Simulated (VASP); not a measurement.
Elastic constants (GPa) of a crystal from PBE GGA with D3 dispersion (Becke-Johnson damping), VASP's PBE PAW potentials (set 64) (VASP 6.6.1):

```csv
,xx,yy,zz,yz,xz,xy
xx,139.6,-1.8,-1.8,0.0,0.0,0.0
yy,-1.8,139.6,-1.8,0.0,0.0,0.0
zz,-1.8,-1.8,139.6,0.0,0.0,0.0
yz,0.0,0.0,0.0,16.6,0.0,0.0
xz,0.0,0.0,0.0,0.0,16.6,0.0
xy,0.0,0.0,0.0,0.0,0.0,16.6
```

Q: Work out the Voigt, Reuss and Hill moduli, Young's modulus and Poisson's ratio.

A: All eigenvalues are positive (smallest 16.6 GPa), so the crystal is stable against small uniform strains (this doesn't test distortions by phonons). K_V = (C11+C22+C33+2(C12+C13+C23))/9 = (418.8 + 2×-5.4)/9 = 45.3 GPa; G_V = (418.8 − -5.4 + 3×49.8)/15 = 38.2 GPa. From the compliances, K_R = 45.3 GPa and G_R = 23.9 GPa. Hill: K = 45.3 GPa, G = 31.1 GPa, E = 9KG/(3K+G) = 75.9 GPa, ν = (3K−2G)/(2(3K+G)) = 0.221. K/G = 1.46, below Pugh's 1.75; universal anisotropy A^U = 2.99.

Q: With a density of 6.53 g/cm³, what are the mean sound speeds?

A: v_l = √((K+4G/3)/ρ) = 3.65 km/s and v_t = √(G/ρ) = 2.18 km/s. The crystal is SnTe (space group Fm-3m), cubic.

The structure comes from a measured SnTe entry (Fm-3m) of the Crystallography Open Database, whose conditions weren't checked. It was relaxed first.
